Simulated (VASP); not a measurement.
# Adsorption sites of N on Au(111), part 3 of 8

Where does N sit on Au(111), and how strongly does it bind?

VASP 6.6.1, plane waves and PAW; the level of theory is named at each step.

So far. Step 3 (The bulk reference, job self-consistent run, k-mesh …): The run ends at a pressure of 0.19 GPa. Step 4 (Relaxing the slab): The run ended after 8 ionic steps, 0.019 eV below its first step, once the forces on the free atoms met EDIFFG = -0.03.

### Step 5. Vacuum level and density of states

Level of this step: PBEsol; plane waves and PAW (Au) (VASP).

A static run writes the electrostatic potential without exchange and correlation (LVHAR), which is flat in the vacuum and gives the level to count from. The dipole correction cancels the field that unlike faces would set up across the vacuum.

File INCAR:

```
SYSTEM = Au
PREC = Normal
ENCUT = 440
EDIFF = 1E-06
NELM = 120
ISMEAR = 1
SIGMA = 0.15
LREAL = .FALSE.
ALGO = Fast
GGA = PS
NBANDS = 81
LASPH = .TRUE.
LORBIT = 11
LWAVE = .FALSE.
LCHARG = .FALSE.
KPAR = 4
IDIPOL = 3
LDIPOL = .TRUE.
DIPOL = 0.5 0.5 0.502
LVHAR = .TRUE.
LVACPOTAV = .TRUE.
NEDOS = 1500
```

File POSCAR:

```
Au
1.0
    5.7719334496      0.0000000000      0.0000000000
    2.8859667248      4.9986409963      0.0000000000
    0.0000000000      0.0000000000     19.7127639270
Au
12
Selective dynamics
Direct
    0.1666666700      0.1666666700      0.3804641500  F F F
    0.6666666700      0.1666666700      0.3804641500  F F F
    0.1666666700      0.6666666700      0.3804641500  F F F
    0.6666666700      0.6666666700      0.3804641500  F F F
    0.8333333300      0.3333333300      0.5022012786  T T T
    0.3333333300      0.3333333300      0.5022012786  T T T
    0.8333333300      0.8333333300      0.5022012786  T T T
    0.3333333300      0.8333333300      0.5022012786  T T T
    0.0000000000      0.0000000000      0.6236963652  T T T
    0.5000000000      0.0000000000      0.6236963652  T T T
    0.0000000000      0.5000000000      0.6236963652  T T T
    0.5000000000      0.5000000000      0.6236963652  T T T
```

File KPOINTS:

```
Automatic mesh
0
Gamma
6 6 1
0 0 0
```

PAW data sets: Au (PBE family, release 64).

Started as:

```sh
$ mpirun -np 4 vasp_std
```

The program printed:

```text
[... set-up lines as in an earlier step ...]
 entering main loop
       N       E                     dE             d eps       ncg     rms          rms(c)
DAV:   1     0.832353812848E+03    0.83235E+03   -0.53885E+04  1134   0.122E+03
DAV:   2     0.219242581083E+01   -0.83016E+03   -0.77425E+03  1346   0.266E+02
DAV:   3    -0.461860316599E+02   -0.48378E+02   -0.46495E+02  1275   0.591E+01
DAV:   4    -0.473551530733E+02   -0.11691E+01   -0.11641E+01  1418   0.929E+00
DAV:   5    -0.473837688889E+02   -0.28616E-01   -0.28567E-01  1315   0.141E+00    0.260E+01
RMM:   6    -0.436326790396E+02    0.37511E+01   -0.10292E+01  1149   0.120E+01    0.174E+01
RMM:   7    -0.435196958814E+02    0.11298E+00   -0.21581E+00  1199   0.453E+00    0.738E+00
RMM:   8    -0.434890056224E+02    0.30690E-01   -0.44237E-01  1223   0.245E+00    0.130E+00
RMM:   9    -0.434793554565E+02    0.96502E-02   -0.37497E-02  1245   0.618E-01    0.367E-01
RMM:  10    -0.434799115339E+02   -0.55608E-03   -0.77446E-03  1310   0.209E-01    0.227E-01
RMM:  11    -0.434806567663E+02   -0.74523E-03   -0.20502E-03  1259   0.129E-01    0.182E-01
RMM:  12    -0.434810544621E+02   -0.39770E-03   -0.69516E-04  1287   0.784E-02    0.255E-02
RMM:  13    -0.434813080348E+02   -0.25357E-03   -0.16821E-04  1362   0.321E-02    0.198E-02
RMM:  14    -0.434814121589E+02   -0.10412E-03   -0.36227E-05  1326   0.159E-02    0.499E-03
RMM:  15    -0.434815604252E+02   -0.14827E-03   -0.37308E-05  1178   0.103E-02    0.694E-03
RMM:  16    -0.434815603736E+02    0.51588E-07   -0.26019E-06   862   0.423E-03
 -----------------------------------------------------------------------------
|                                                                             |
|           W    W    AA    RRRRR   N    N  II  N    N   GGGG   !!!           |
|           W    W   A  A   R    R  NN   N  II  NN   N  G    G  !!!           |
|           W    W  A    A  R    R  N N  N  II  N N  N  G       !!!           |
|           W WW W  AAAAAA  RRRRR   N  N N  II  N  N N  G  GGG   !            |
|           WW  WW  A    A  R   R   N   NN  II  N   NN  G    G                |
|           W    W  A    A  R    R  N    N  II  N    N   GGGG   !!!           |
|                                                                             |
|     Did not find any points to average over, which means that no vacuum     |
|     field-free region was found. Please increase the size of  your cell     |
|     in the dimension of the dipole correction to obtain accurate            |
|     workfunction values.                                                    |
|                                                                             |
 -----------------------------------------------------------------------------

   1 F= -.43481560E+02 E0= -.43482654E+02  d E =0.328153E-02
```

The job ended after 1.9 min (4 MPI ranks of Intel Xeon Platinum 8259CL at 2.50GHz (Skylake/Cascade Lake), shared host; peak memory 1.6 GiB).

OUTCAR, selected parts (step 5):

```text
   NELECT =     132.0000    total number of electrons

 dipolmoment           0.000000      0.000000     -0.000543 electrons x Angstroem

 E-fermi :  -0.1532

 k-point     1 :       0.0000    0.0000    0.0000
  band No.  band energies     occupation
    ...
     59      -1.6196      2.00000
     60      -1.6196      2.00000
     61      -1.5948      2.00000
     62      -1.5948      2.00000
     63      -1.5948      2.00000
     64       0.0704     -0.05611
     65       0.0704     -0.05611
     66       0.0704     -0.05611
     67       0.1586     -0.01230
     68       1.0823     -0.00000
    ...

  Total      -15.2614460    -15.2614460     -0.1059738     -0.0000000     -0.0000000      0.0000000
  in kB      -42.9917857    -42.9917857     -0.2985302     -0.0000000     -0.0000000      0.0000000
  external PRESSURE =     -28.7607005 kB  Pullay stress =       0.0000000 kB

 POSITION                                       TOTAL-FORCE (eV/Angst)
 -----------------------------------------------------------------------------------
      1.44298      0.83311      7.50000        -0.000000      0.000000      0.013386
      4.32895      0.83311      7.50000        -0.000000     -0.000000      0.013386
      2.88597      3.33243      7.50000        -0.000000     -0.000000      0.013386
      5.77193      3.33243      7.50000         0.000000     -0.000000      0.013386
      5.77193      1.66621      9.89978         0.000000      0.000000     -0.017645
      2.88597      1.66621      9.89978         0.000000      0.000000     -0.017645
      7.21492      4.16553      9.89978         0.000000      0.000000     -0.017645
      4.32895      4.16553      9.89978         0.000000      0.000000     -0.017645
      0.00000      0.00000     12.29478        -0.000000     -0.000000      0.004259
      2.88597      0.00000     12.29478        -0.000000     -0.000000      0.004259
      1.44298      2.49932     12.29478        -0.000000     -0.000000      0.004259
      4.32895      2.49932     12.29478        -0.000000     -0.000000      0.004259
 -----------------------------------------------------------------------------------
    total drift:                               -0.000002     -0.000001     -0.000936

  FREE ENERGIE OF THE ION-ELECTRON SYSTEM (eV)
  ---------------------------------------------------
  free  energy   TOTEN  =       -43.4815603736 eV

  energy  without entropy=      -43.4848419011  energy(sigma->0) =      -43.48265422

 vacuum level on the upper side and lower side of the slab         5.230         5.233

[... 6 parts as in an earlier step ...]

[... 11 further parts left out ...]
```

This step gave:

```yaml
electronic_cycles: 16
fermi_energy: -0.1532 eV
dipole_moment: 0, 0, -5.43e-4 e·Å
vacuum_levels: 5.23, 5.233 eV
work_functions_of_the_upper_and_lower_face: 5.383, 5.386 eV
```

Zero at the Fermi level. The planar average of the electrostatic potential by height:

height (Å), planar average of the electrostatic potential (eV) and a bar from the least value:
```
        0        5.4 ##############################
        1        5.4 ##############################
        2        5.4 ##############################
        3        5.4 ##############################
        4        5.4 ##############################
        5        5.3 ##############################
        6        4.4 #############################
        7      -11.3 #########
        8      -11.5 #########
        9       -1.6 #####################
       10      -19.1 
       11        0.8 ########################
       12      -16.2 ###
       13       -5.5 #################
       14        4.9 #############################
       15        5.4 ##############################
       16        5.4 ##############################
       17        5.4 ##############################
       18        5.4 ##############################
       19        5.4 ##############################
```

Density of states in the PAW spheres, an atom over height of the layer and energy from the Fermi level.

Ten even steps from '_' (0.05 states/eV) to '@' (2.88 states/eV), each cell a mean:
```
______
......
______
______
______
::..::
%%@@%%
######
##++##
@@==@@
**--**
@@**@@
**##**
**##**
--++--
::--::
==%%==
::++::
__--__
__..__
______
______
```
Columns: height of the layer (Å) from 7.5 to 12.3; rows upwards: energy from the Fermi level (eV) from -7.9 to 0.5.

The map of layer states is cut here 0.5 eV above the Fermi level, so it leaves out the states above that.

The vacuum level lies 5.38 eV above the Fermi level at the upper face; both faces agree, as the slab has next to no dipole.

The program found no field-free point at its default tolerance, but its printed level agrees with the flat part of the planar average.

On this mesh the fine structure of the density of states is sampling noise, and high empty states may be cut by the number of bands.

### Step 6. Relaxing the atoms

This step: PBEsol; plane waves and PAW (N) (VASP 6.6.1).

System of this step: N2. The cell holds 2 atoms: 2 N. Cell: a = 11.000 Å, b = 11.500 Å, c = 14.000 Å, α = 90.0°, β = 90.0°, γ = 90.0°. Vacuum lies along a, b and c.

The reference for N is the N2 molecule, relaxed in a box at the cutoff of the large cell.

File INCAR:

```
SYSTEM = N
PREC = Normal
ENCUT = 440
EDIFF = 1E-05
NELM = 120
ISMEAR = 0
SIGMA = 0.01
LREAL = .FALSE.
ALGO = Fast
GGA = PS
NBANDS = 11
LORBIT = 11
LWAVE = .FALSE.
LCHARG = .FALSE.
NCORE = 4
IBRION = 2
NSW = 20
ISIF = 2
EDIFFG = -0.03
POTIM = 0.4
MAXMIX = 40
ISYM = 0
```

File POSCAR:

```
N
1.0
   11.0000000000      0.0000000000      0.0000000000
    0.0000000000     11.5000000000      0.0000000000
    0.0000000000      0.0000000000     14.0000000000
N
2
Direct
    0.5000000000      0.5000000000      0.4607142900
    0.5000000000      0.5000000000      0.5392857100
```

File KPOINTS:

```
Automatic mesh
0
Gamma
1 1 1
0 0 0
```

The projector-augmented-wave data sets are N (PBE family, release 64).

Started as:

```sh
$ mpirun -np 4 vasp_gam
```

The program printed:

```text
[banner, memory and clock lines left out]
running    4 mpi-ranks, on    1 nodes
 distrk:  each k-point on    4 cores,    1 groups
 distr:  one band on    4 cores,    1 groups

 POSCAR found type information on POSCAR N
 POSCAR found :  1 types and       2 ions
 [... a notice as in an earlier step ...]

 LDA part: xc-table for (Slater+PW92), standard interpolation
 POSCAR, INCAR and KPOINTS ok, starting setup
 FFT: planning ... GRIDC
 FFT: planning ... GRID_SOFT
 FFT: planning ... GRID
 WAVECAR not read
 entering main loop
       N       E                     dE             d eps       ncg     rms          rms(c)
DAV:   1     0.994327030757E+02    0.99433E+02   -0.17516E+03    30   0.369E+02
DAV:   2     0.164886233902E+02   -0.82944E+02   -0.82561E+02    41   0.755E+01
DAV:   3    -0.158564729997E+02   -0.32345E+02   -0.32251E+02    25   0.822E+01
DAV:   4    -0.178766809243E+02   -0.20202E+01   -0.20165E+01    28   0.274E+01
DAV:   5    -0.178932301783E+02   -0.16549E-01   -0.16549E-01    25   0.238E+00    0.801E+00
RMM:   6    -0.171879030000E+02    0.70533E+00   -0.79222E-01    22   0.585E+00    0.456E+00
RMM:   7    -0.170261071904E+02    0.16180E+00   -0.11506E+00    22   0.676E+00    0.110E+00
RMM:   8    -0.170223607442E+02    0.37464E-02   -0.20484E-01    22   0.343E+00    0.488E-01
RMM:   9    -0.170151435424E+02    0.72172E-02   -0.23293E-02    22   0.124E+00    0.672E-02
RMM:  10    -0.170167171944E+02   -0.15737E-02   -0.78924E-03    22   0.548E-01    0.900E-02
RMM:  11    -0.170176629067E+02   -0.94571E-03   -0.10126E-03    22   0.256E-01    0.195E-02
RMM:  12    -0.170179348643E+02   -0.27196E-03   -0.16773E-04    22   0.799E-02    0.135E-02
RMM:  13    -0.170190060609E+02   -0.10712E-02   -0.18931E-04    21   0.674E-02    0.788E-03
RMM:  14    -0.170191943665E+02   -0.18831E-03   -0.89226E-05    20   0.352E-02    0.450E-03
RMM:  15    -0.170195310868E+02   -0.33672E-03   -0.59244E-05    21   0.336E-02    0.702E-03
RMM:  16    -0.170195513048E+02   -0.20218E-04   -0.13337E-05    18   0.184E-02    0.237E-03
RMM:  17    -0.170196073911E+02   -0.56086E-04   -0.68889E-06    17   0.137E-02    0.268E-03
RMM:  18    -0.170196152438E+02   -0.78527E-05   -0.74252E-07    15   0.562E-03
   1 F= -.17019615E+02 E0= -.17019615E+02  d E =-.170196E+02
 curvature:   0.00 expect dE= 0.000E+00 dE for cont linesearch  0.000E+00
 trial: gam= 0.00000 g(F)=  0.381E+00 g(S)=  0.000E+00 ort = 0.000E+00 (trialstep = 0.100E+01)
 search vector abs. value=  0.381E+00
 bond charge predicted
       N       E                     dE             d eps       ncg     rms          rms(c)
DAV:   1    -0.159170314420E+02    0.11026E+01   -0.76833E+01    22   0.707E+01    0.355E+00
RMM:   2    -0.157786615464E+02    0.13837E+00   -0.62665E-01    22   0.668E+00    0.174E+00
RMM:   3    -0.157484176844E+02    0.30244E-01   -0.99406E-02    22   0.283E+00    0.104E+00
RMM:   4    -0.157370645847E+02    0.11353E-01   -0.25102E-01    22   0.304E+00    0.193E-01
RMM:   5    -0.157404910329E+02   -0.34264E-02   -0.18541E-02    22   0.112E+00    0.193E-01
RMM:   6    -0.157420799883E+02   -0.15890E-02   -0.52571E-03    23   0.435E-01    0.209E-01
RMM:   7    -0.157418157419E+02    0.26425E-03   -0.82775E-04    22   0.203E-01    0.130E-01
RMM:   8    -0.157416043716E+02    0.21137E-03   -0.11564E-03    22   0.203E-01    0.587E-02
RMM:   9    -0.157418141744E+02   -0.20980E-03   -0.35407E-04    22   0.110E-01    0.251E-02
RMM:  10    -0.157418578498E+02   -0.43675E-04   -0.23938E-04    22   0.869E-02    0.208E-02
RMM:  11    -0.157418884451E+02   -0.30595E-04   -0.25918E-05    20   0.348E-02    0.103E-02
RMM:  12    -0.157419152510E+02   -0.26806E-04   -0.90282E-06    17   0.149E-02    0.903E-03
RMM:  13    -0.157419222333E+02   -0.69823E-05   -0.37836E-06    17   0.122E-02
   2 F= -.15741922E+02 E0= -.15741922E+02  d E =0.127769E+01
[...]
3 F= -.17034514E+02 E0= -.17034514E+02  d E =-.148985E-01
 curvature:  -0.07 expect dE=-0.109E-03 dE for cont linesearch -0.109E-03
 ZBRENT: interpolating
 opt :   0.0804  next Energy=   -17.034576 (dE=-0.150E-01)
 bond charge predicted
       N       E                     dE             d eps       ncg     rms          rms(c)
DAV:   1    -0.170345903643E+02   -0.84072E-04   -0.21188E-03    38   0.376E-01    0.184E-02
RMM:   2    -0.170345839966E+02    0.63677E-05   -0.23449E-05    18   0.332E-02
   4 F= -.17034584E+02 E0= -.17034584E+02  d E =-.149688E-01
 curvature:  -0.04 expect dE=-0.917E-06 dE for cont linesearch -0.917E-06
 trial: gam= 0.00000 g(F)=  0.228E-04 g(S)=  0.000E+00 ort =-0.295E-02 (trialstep = 0.816E+00)
 search vector abs. value=  0.228E-04
 reached required accuracy - stopping structural energy minimisation
```

The job ended after 34 s (4 MPI ranks; peak memory 0.93 GiB; 2.2 min of CPU time).

OUTCAR, selected parts (step 6):

```text
   k-points           NKPTS =      1   k-points in BZ     NKDIM =      1   number of bands    NBANDS=     11

   ENCUT  =  440.0 eV  32.34 Ry    5.69 a.u.  18.81 19.67 23.94*2*pi/ulx,y,z

   NELECT =      10.0000    total number of electrons

 E-fermi :  -9.9590

 k-point     1 :       0.0000    0.0000    0.0000
  band No.  band energies     occupation
      1     -28.0707      2.00000
      2     -13.3846      2.00000
      3     -11.4982      2.00000
      4     -11.4977      2.00000
      5     -10.0522      2.00000
      6      -2.0703      0.00000
      7      -2.0698      0.00000
      8      -0.1642      0.00000
      9       0.5860      0.00000
     10       0.6411      0.00000
    ...

  Total       -0.3849800     -0.4001183     -0.4695101      0.0000069     -0.0000510      0.0000186
  in kB       -0.3482813     -0.3619765     -0.4247535      0.0000063     -0.0000461      0.0000168
  external PRESSURE =      -0.3783371 kB  Pullay stress =       0.0000000 kB

 POSITION                                       TOTAL-FORCE (eV/Angst)
 -----------------------------------------------------------------------------------
      5.50000      5.75000      6.44311         0.000006     -0.000017      0.017192
      5.50000      5.75000      7.55689        -0.000006      0.000017     -0.017192
 -----------------------------------------------------------------------------------
    total drift:                               -0.000002     -0.000006     -0.000031

  FREE ENERGIE OF THE ION-ELECTRON SYSTEM (eV)
  ---------------------------------------------------
  free  energy   TOTEN  =       -17.0345839966 eV

  energy  without entropy=      -17.0345839966  energy(sigma->0) =      -17.03458400

[... 1 part as in an earlier step ...]

[... 7 further parts left out ...]
```

CONTCAR:

```
N
   1.00000000000000
    11.0000000000000000    0.0000000000000000    0.0000000000000000
     0.0000000000000000   11.5000000000000000    0.0000000000000000
     0.0000000000000000    0.0000000000000000   14.0000000000000000
  N
     2
Direct
     0.5000000010084897    0.4999999973609018    0.4602223944798853
     0.4999999989915103    0.5000000026390983    0.5397776055201147
```

Relaxation path:

| step | energy less that of the first step (eV) | largest force (eV/Å) |
| --- | --- | --- |
| 1 | 0.0000 | 2.2203 |
| 2 | 1.2777 | 13.3319 |
| 3 | -0.0149 | 0.1412 |
| 4 | -0.0150 | 0.0172 |

Final coordinates:

```
N
1.0
    11.00000    0.00000    0.00000
     0.00000   11.50000    0.00000
     0.00000    0.00000   14.00000
N
2
Cartesian
  5.5000 5.7500 6.4431
  5.5000 5.7500 7.5569
```

Numbers from this step:

| Property | Result |
| --- | --- |
| electronic cycles | 43 |
| electrons | 10 |
| free energy (TOTEN) | -17.03 eV |
| gap between the highest filled and lowest empty level | 7.982 eV |

The run ended after 4 ionic steps, 0.015 eV below its first step, once the forces on the free atoms met EDIFFG = -0.03.

Energy at zero smearing: -17.03458 eV.

(Continued in part 4 of 8.)

[Lines on the potential files, build, host, timing and source positions are cut from VASP's logs without a mark.]

[Logs are printed without paths, hosts, clocks, repeated set-up lines and the standing remarks that a program may print on its own settings, such as how far it seeks lower states.]

[Hosts, paths, dates, database ids (printed as entryN), source tags and the programs' standing remarks are cut or masked in the printed files.]

[Runs that stopped without an error message from VASP are left out.]

[In band tables of VASP the shares of atoms and orbitals are scaled to a sum of 1 inside the atoms' spheres.]
